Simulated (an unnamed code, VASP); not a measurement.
# Cross-check of Te2W between VASP and the unnamed code, part 2 of 2

Wanted: the spread between two codes on one cell, functional and k mesh. The cell is taken from a series of runs on this material, whose earlier steps may have relaxed, scaled, displaced or heated it; both programs get it as it stands.

VASP 6.6.1 and the unnamed code.

So far: Starting point; VASP: zone-centre phonons, LDA.

**3. The unnamed code: zone-centre phonons, LDA**

Level of this step: the unnamed code beside VASP: Kohn-Sham DFT, plane waves, LDA (unnamed code).

The unnamed code runs on its PAW soft_1 files.

The same cell, functional (in two slightly different forms), mesh and smearing now go to the unnamed code, which takes its cutoff from its data sets.

Contents of input.yaml:

```yaml
crystal:
  lattice:
    - [3.3802419978, 0.0, 0.0]
    - [-1.6901209989, 2.9569448899, 0.0]
    - [0.0, 0.0, 30.424]
  atoms:
    - { symbol: W, position: [0.0, 0.0, 0.328687878] }
    - { symbol: Te, position: [0.3322002241, 0.6644004482, 0.3899986145] }
    - { symbol: Te, position: [0.6677997759, 0.3355995518, 0.2673771415] }
  periodic: [true, true, false]
kpoints:
  mp_grid: { grid: [15, 15, 1] }
hamiltonian:
  xc: lda
  pseudopotentials: { kind: paw, paw: { folder: soft_1 }, xc_functional: pbe }
scf:
  occupations: { method: methfessel_paxton, width: 0.2 }
output:
  eigenvalues: true
phonons:
  method: dfpt
```

The run is started by

```bash
dft run input.yaml --threads 4 --pin off --max-ram 16384MiB --backend cpu --events-out ev --progress --plain --runs-dir out
```

Numbers of over 12 decimals in the logs are rounded to 6 here.

The log of the run:

```text
Warning: crystal.symmetry: narrowed to the stabiliser of the run's FFT grids — unitary ops 4 → 2. A phonons.method: dfpt run fills in the rows of the dynamical matrix that it does not solve by its symmetry operations, which is exact only for operations that map its FFT grids onto themselves: filled in by any other, the frequencies could depend on the order in which like atoms are typed, or, by more than the grids' own error, on where the crystal sits among the grids' points. Excluded: 2 operations. The run can therefore solve more perturbations, solve them on more k-points, or both, and cost more. [rest of the remark cut]
Engine: dft, aarch64-unknown-linux-gnu
Pseudopotentials: kind: paw
Pseudopotential: W, paw, valence charge 14, recommended cutoff 420 eV (normal), soft_1/W.paw
Pseudopotential: Te, paw, valence charge 16, recommended cutoff 420 eV (normal), soft_1/Te.paw
Functional definition: SPW92
  exchange = slater_x
  correlation = pw_c
Crystal: 3 atoms, lattice volume = 304.094 Å³
Basis set: ecut = 420 eV, 5945 PW (Γ), exchange–correlation on 48×48×432 points (8 copies of the dense FFT grid, shifted against one another)
Bands: 28, of which v1, the nominal top of the filled ones, is band 23 counted from 1 (22 counted from 0)
Symmetry: 4 space group operations
k-points: 64 of 225 (irreducible under 2 space group operations, time reversal used)
Non-local potential: W, projectors of the file, l = 0: 3, l = 1: 2, l = 2: 2, l = 3: 1
Non-local potential: Te, projectors of the file, l = 0: 2, l = 1: 2, l = 2: 2, l = 3: 1
PAW form: soft (Blöchl's): semilocal exchange-correlation on the pseudo side does not see the compensation charge
PAW frozen core: W, regenerated for the run's functional, and the local potential with it (the file was generated under x = pbe(κ = 0.804, μ = 0.219515), c = pbe(β = 0.066725))
PAW frozen core: Te, regenerated for the run's functional, and the local potential with it (the file was generated under x = pbe(κ = 0.804, μ = 0.219515), c = pbe(β = 0.066725))
PAW one-centre angular grid: W, 590 points (default); XC on 64 Gauss nodes
PAW one-centre angular grid: Te, 590 points (default); XC on 64 Gauss nodes
Initial density: superposition of atomic densities (neutral atoms: chi_scale 0, normalization atom)
Initial wavefunctions: pseudopotential atomic-orbital guess
Functional: x = slater, c = lda
SCF iter   1: F=—  HF=-23785.414088 eV  |F-HF|=—  |Δ(HF+E_count)|=         —  Δρ=1.52e-2  dr2=3.79e0  ethr=3.10e-3  ⟨swp⟩=15.9  Hψ=14048  notcnv=0
preconditioner: auto → LDOS  [metal: Δε(μ)=0.065 eV  Ē_g=7.864 eV  σ=0.200 eV  W_gap=0.26  n_scr=18 (ndim 8)  ℏωp=9.0 eV  f_vac=0.735  D(μ)=0.71/eV (n_scr^D=6)  β→1.0]
SCF iter   2: F=—  HF=-23785.979455 eV  |F-HF|=—  |Δ(HF+E_count)|=   5.65e-1  S|Δr|=    0.00e0  Δρ=2.15e-2  dr2=9.59e0  ethr=3.10e-3  ⟨swp⟩=5.4  Hψ=5328  notcnv=0  defer=5  recentre
SCF iter   3: F=—  HF=-23784.856025 eV  |F-HF|=—  |Δ(HF+E_count)|=    1.12e0  S|Δr|=    0.00e0  Δρ=4.79e-3  dr2=3.62e-1  ethr=3.10e-3  ⟨swp⟩=5.3  Hψ=5728  notcnv=0  defer=6
SCF iter   4: F=—  HF=-23784.805283 eV  |F-HF|=—  |Δ(HF+E_count)|=   5.07e-2  S|Δr|=    0.00e0  Δρ=5.97e-4  dr2=1.46e-3  ethr=7.87e-4  ⟨swp⟩=2.7  Hψ=3195  notcnv=0  defer=11
SCF iter   5: F=—  HF=-23784.804799 eV  |F-HF|=—  |Δ(HF+E_count)|=   4.85e-4  S|Δr|=    0.00e0  Δρ=1.60e-4  dr2=4.61e-5  ethr=3.16e-6  ⟨swp⟩=4.5  Hψ=4706  notcnv=0  defer=11
SCF iter   6: F=—  HF=-23784.804790 eV  |F-HF|=—  |Δ(HF+E_count)|=   8.90e-6  S|Δr|=    0.00e0  Δρ=3.52e-5  dr2=1.27e-6  ethr=1.00e-7  ⟨swp⟩=3.7  Hψ=4174  notcnv=0  defer=11
SCF iter   7: F=—  HF=-23784.804784 eV  |F-HF|=—  |Δ(HF+E_count)|=   6.07e-6  S|Δr|=    0.00e0  Δρ=9.30e-6  dr2=3.14e-7  ethr=2.76e-9  ⟨swp⟩=3.8  Hψ=4350  notcnv=0  defer=11
SCF iter   8: F=—  HF=-23784.804784 eV  |F-HF|=—  |Δ(HF+E_count)|=   3.27e-8  S|Δr|=    0.00e0  Δρ=2.75e-6  dr2=3.13e-8  ethr=6.84e-10  ⟨swp⟩=3.3  Hψ=3890  notcnv=0  defer=11
SCF iter   9: F=—  HF=-23784.804784 eV  |F-HF|=—  |Δ(HF+E_count)|=  3.02e-10  S|Δr|=    0.00e0  Δρ=4.91e-7  dr2=6.28e-10  ethr=6.80e-11  ⟨swp⟩=4.3  Hψ=4413  notcnv=0  defer=11
SCF iter  10: F=—  HF=-23784.804784 eV  |F-HF|=—  |Δ(HF+E_count)|=   8.61e-9  S|Δr|=    0.00e0  Δρ=1.40e-7  dr2=1.70e-10  ethr=1.37e-12  ⟨swp⟩=3.6  Hψ=4001  notcnv=0  defer=11
SCF iter  11: F=-23784.804784 eV  HF=-23784.804784 eV  |F-HF|=3.64e-12  |Δ(HF+E_count)|=   1.12e-9  S|Δr|=    0.00e0  Δρ=1.89e-8  dr2=1.04e-12  ethr=1.00e-12  ⟨swp⟩=17.6  Hψ=16582  notcnv=0
SCF 1 converged in 11 iterations: F = -23784.804784 eV  dr2 = 1.04e-12
  greatest PAW one-centre occupation: 0.999 electrons in one spin orbital (limit 2), on the W atom at site 0 (counted from 0), in its partial waves of l = 0
DFPT response loops at Γ: preconditioner auto → none (partly filled bands, converged f_vac=0.739); β = 0.50; Broyden in place of MSR1
SCF converged after 11 iterations
Stability not checked: this state was not tested for a lower state beside it, because cold or Methfessel-Paxton smearing, or corrected tetrahedra, fill the levels in a way that the test cannot read (fill_not_monotonic; see scf.lower_state_search)
Free energy (F): -23784.804784 eV
Harris-Foulkes:  -23784.804784 eV  (|F-HF|=3.64e-12)
Internal energy: -23784.810541 eV  (E = F + TS)
E sigma→0 (E₀):  -23784.806223 eV
Entropy (-TS):   0.005757 eV (1.919 meV/atom)
Fermi energy:    -4.242976 eV
Step filling:    the computed levels leave a gap of 0.0126 eV = 0.1 smearing widths at the electron count; against every level under it full and every level over it empty, smearing changes F+E_penalty+E_count by +1.815 meV and its σ→0 estimate by +0.375 meV
--- Per-component energies (eV) ---
  E_band       = -1416.563439
  E_kinetic    = 773.982963
  E_local      = -113129.143186  (includes V_loc(G=0)·N_el)
  E_nonlocal   = 125.255154
  E_hartree    = 56109.343052
  E_xc         = -510.961848
  E_vxc        = -438.195078  (∫ρ·V_xc dr)
  E_paw        = -17364.032479  (= ΣΔE_a)
  E_vpaw       = -967.149870  (= ΣTr[D̂ρ^β])
  E_aug_tail   = 0.000289  (compensation charges beyond the density's cutoff)
  E_ewald      = 50209.104981
  E_core_change = 1.640534  (= ΣΔE_core)
  E_smearing   = 0.005757  (= −TS)
  E_closure    = 0.000000  (closes the sum)
  Σ components = -23784.804784   (vs F -23784.804784, Δ=0.00e0)
--- Band table (eV; the first three rows and the last of 64) ---
  k-point 0: bands = [... 19 lower, -6.7454, -5.8957, -4.9077, -4.8145, -2.6518, -2.5395, -0.9103 (-0.9112°), -0.5773, ... 1 higher]
  k-point 1: bands = [... 19 lower, -6.7071, -5.8927, -5.0767, -4.9247, -2.9736, -2.4940, -0.7889 (-0.7900°), -0.7509, ... 1 higher]
  k-point 2: bands = [... 19 lower, -6.6222, -6.0275, -5.5087, -5.1567, -3.4686, -2.4534, -1.5997 (-1.5997°), -0.5369, ... 1 higher]
  k-point 63: bands = [... 19 lower, -8.1086, -7.8710, -7.0032, -4.5433, -4.0790, -2.8266, -2.4213, -0.7508, ... 1 higher]
  ° read free of the cell's end (the report's vacuum.weakly_bound_levels)
--- Phonons (Γ-DFPT): 9 representative perturbations + reference, on 64 of 225 k-points (Σ response iterations 37) ---
  ASR residual: 4.096e-5 → 0.000e0 eV/Å²; symmetrization residual: 2.936e-5 eV/Å²
  The last average, over the group as it would stand without the narrowing to the FFT grids, took up to 4.807e-6 eV/Å² of the zone centre's force constants
  ASR residual per site (eV/Å²): 4.10e-5 2.80e-5 3.18e-5
  Γ frequencies (cm⁻¹): 0.00 0.00 0.00 118.62 119.00 155.07 156.78 171.63 217.83
  non-analytic LO–TO correction: not included (Born effective charges unavailable; polar crystals: no LO–TO splitting at Γ)
```

Elapsed: 2.1 min, on 4 threads of Arm Neoverse V2, shared host; peak memory 1.8 GiB.

**4. Comparison**

Known differences besides the potentials themselves: the unnamed code cuts the interaction across the vacuum, VASP repeats the sheet without a dipole correction; the data sets hold 46 valence electrons in the unnamed code (on its PAW soft_1 files) and 18 in VASP; the cutoff is 420 eV in the unnamed code and 600 eV in VASP; VASP's log shows a relativistic correction to its local exchange, the unnamed code's none. Total energies have different zeros and are not compared.

Compared:

```csv
quantity,unnamed code,VASP,difference
optical mode 1 (cm⁻¹),118.6,118.4,+0.16 %
optical mode 2 (cm⁻¹),119.0,118.8,+0.17 %
optical mode 3 (cm⁻¹),155.1,154.3,+0.50 %
optical mode 4 (cm⁻¹),156.8,156.0,+0.49 %
optical mode 5 (cm⁻¹),171.6,172.9,-0.74 %
optical mode 6 (cm⁻¹),217.8,216.9,+0.41 %
```

Modes are paired by rising frequency, not by their patterns, so a pair may set unlike modes beside each other; they are those without the splitting of longitudinal modes. Where the cell holds vacuum, a pressure given here is an average over it and none of the material.

**5. Summary of results**

* r.m.s. difference of the optical zone-centre modes, each program's sorted by frequency (zone-centre phonons, LDA): 0.78 cm⁻¹
* difference in optical mode 5 (zone-centre phonons, LDA): -0.7 %

**Reading.** The r.m.s. difference of the optical zone-centre modes, each program's sorted by frequency is 0.78 cm⁻¹ (zone-centre phonons, LDA). The data sets hold unlike numbers of valence electrons (46 in the unnamed code and 18 in VASP), so part of the differences may come from the potentials. Among the rows given in per cent, the largest difference of the zone-centre phonons, LDA pair is in optical mode 5, -0.7 %. How closely two codes agree says nothing of how well the functional describes the real material.

[Lines on the potential files, build, host, timing and source positions are cut from VASP's logs without a mark.]

[Logs are printed without paths, hosts, clocks, repeated set-up lines and the standing remarks that a program may print on its own settings, such as how far it seeks lower states.]

[Hosts, paths, dates, database ids (printed as entryN), source tags and the programs' standing remarks are cut or masked in the printed files.]

[VASP runs that did not converge can be left out without a line of their own.]
